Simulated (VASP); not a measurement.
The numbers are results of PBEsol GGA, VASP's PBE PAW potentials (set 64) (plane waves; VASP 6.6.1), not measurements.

Input for VASP

KPOINTS:
```
Automatic mesh
0
Gamma
4 4 4
0 0 0
```

**INCAR**
```
SYSTEM = La3Ga
PREC = Accurate; ENCUT = 300; LREAL = .False.
LASPH = .True.
EDIFF = 1E-6; NELM = 100; ALGO = Normal
LMAXMIX = 6
ISMEAR = -1; SIGMA = 0.1
GGA = PS
ISIF = 2
LWAVE = .False.; LCHARG = .False.
```

### POSCAR
```
La3Ga
5.660
  1.0000000000   0.0000000000   0.0000000000
  0.0000000000   1.0000000000   0.0000000000
  0.0000000000   0.0000000000   1.0000000000
La Ga
3 1
direct
 -0.0148770000   0.5049720000   0.4981550000
  0.5036470000   0.0008280000   0.4946370000
  0.4958280000   0.4945740000   0.0008710000
  0.0154020000  -0.0003740000   0.0063370000
```

POTCAR, in this order: La Ga_d (PBE.64 set). Program: vasp_std.

The resulting files:

OSZICAR:
```
       N       E                     dE             d eps       ncg     rms          rms(c)
DAV:   1     0.502531933746E+03    0.50253E+03   -0.13029E+04  1944   0.155E+03
DAV:   2     0.852394403709E+02   -0.41729E+03   -0.41128E+03  3280   0.482E+02
DAV:   3    -0.622563828153E+01   -0.91465E+02   -0.90563E+02  2904   0.240E+02
DAV:   4    -0.160482611619E+02   -0.98226E+01   -0.96090E+01  3616   0.751E+01
DAV:   5    -0.177488430570E+02   -0.17006E+01   -0.16347E+01  3832   0.275E+01    0.313E+00
DAV:   6    -0.179728549347E+02   -0.22401E+00   -0.32223E+00  3632   0.123E+01    0.160E+00
DAV:   7    -0.180054037969E+02   -0.32549E-01   -0.60688E-01  3888   0.500E+00    0.513E-01
DAV:   8    -0.180128930354E+02   -0.74892E-02   -0.11018E-01  3784   0.194E+00    0.136E-01
DAV:   9    -0.180151729223E+02   -0.22799E-02   -0.24679E-02  3880   0.798E-01    0.634E-02
DAV:  10    -0.180158718659E+02   -0.69894E-03   -0.65745E-03  3848   0.329E-01    0.494E-02
DAV:  11    -0.180161602985E+02   -0.28843E-03   -0.23453E-03  3784   0.163E-01    0.170E-02
DAV:  12    -0.180162564618E+02   -0.96163E-04   -0.92148E-04  3360   0.910E-02    0.533E-03
DAV:  13    -0.180162989962E+02   -0.42534E-04   -0.41613E-04  3024   0.456E-02    0.439E-03
DAV:  14    -0.180163217747E+02   -0.22778E-04   -0.21895E-04  3008   0.275E-02    0.164E-03
DAV:  15    -0.180163337367E+02   -0.11962E-04   -0.12082E-04  2176   0.162E-02    0.620E-04
DAV:  16    -0.180163408683E+02   -0.71315E-05   -0.70301E-05  1712   0.977E-03    0.266E-04
DAV:  17    -0.180163452340E+02   -0.43658E-05   -0.43281E-05  1600   0.889E-03    0.169E-04
DAV:  18    -0.180163478790E+02   -0.26450E-05   -0.26085E-05  1520   0.627E-03    0.828E-05
DAV:  19    -0.180163496286E+02   -0.17496E-05   -0.17219E-05  1512   0.628E-03    0.105E-04
DAV:  20    -0.180163507074E+02   -0.10788E-05   -0.10900E-05  1512   0.490E-03    0.157E-04
DAV:  21    -0.180163515221E+02   -0.81466E-06   -0.79821E-06  1496   0.478E-03
   1 F= -.18016352E+02 E0= -.17883683E+02  d E =-.265338E+00
```

**OUTCAR**
```
------------------------ aborting loop because EDIFF is reached ----------------------------------------
  FORCE on cell =-STRESS in cart. coord.  units (eV):
  Direction    XX          YY          ZZ          XY          YZ          ZX
  --------------------------------------------------------------------------------------
  Total       -9.4119497     -9.3787587     -9.3916476     -0.0103500     -0.0062866      0.0046978
  in kB      -83.1650562    -82.8717766    -82.9856646     -0.0914536     -0.0555488      0.0415102
  external PRESSURE =     -83.0074991 kB  Pullay stress =       0.0000000 kB
  volume of cell :      181.32
      direct lattice vectors                 reciprocal lattice vectors
     5.660000000  0.000000000  0.000000000     0.176678445  0.000000000  0.000000000
     0.000000000  5.660000000  0.000000000     0.000000000  0.176678445  0.000000000
     0.000000000  0.000000000  5.660000000     0.000000000  0.000000000  0.176678445
 POSITION                                       TOTAL-FORCE (eV/Angst)
 -----------------------------------------------------------------------------------
      5.57580      2.85814      2.81956         0.213992     -0.016888     -0.024978
      2.85064      0.00469      2.79965        -0.122171     -0.012219     -0.010984
      2.80639      2.79929      0.00493        -0.090669      0.025739     -0.013283
      0.08718      5.65788      0.03587        -0.001152      0.003368      0.049245
 -----------------------------------------------------------------------------------
    total drift:                               -0.000154     -0.000309      0.000986
  FREE ENERGIE OF THE ION-ELECTRON SYSTEM (eV)
  ---------------------------------------------------
  free  energy   TOTEN  =       -18.0163515221 eV

  energy  without entropy=      -17.7510139285  energy(sigma->0) =      -17.88368273
```
(Selected blocks of OUTCAR.)

At this cut-off the stress carries a Pulay error, which pulls relaxed volumes low.

The structure comes from a measured La3Ga entry of the Crystallography Open Database, whose conditions weren't checked. The cell was not relaxed at this level, atoms are displaced from their ideal sites.
